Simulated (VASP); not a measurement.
```
CELL_PARAMETERS angstrom
      3.32253     0.00000     0.00000
     -1.66126     2.87739     0.00000
      0.00000     0.00000    25.12367
ATOMIC_POSITIONS crystal
  W  0.66667 0.33333 0.14301
  W  0.33333 0.66667 0.85699
  Se 0.33333 0.66667 0.20987
  Se 0.66667 0.33333 0.79013
  Se 0.66667 0.33333 0.92384
  Se 0.33333 0.66667 0.07616
```

The numbers are results of PBE GGA, VASP's PBE PAW potentials (set 64) (plane waves; VASP), not measurements. Run with 400 eV cut-off, 7×7×1 Γ-centred mesh, Gaussian smearing of 0.050 eV, potentials W_sv Se.

The cell holds a wide vacuum, so values per volume refer to the whole cell.

### Question
Estimate the energy per atom (σ→0).

### Answer

energy per atom (σ→0): -7208 meV/atom

The cell is a sheet with vacuum, built from a database entry that may be metastable or hypothetical.
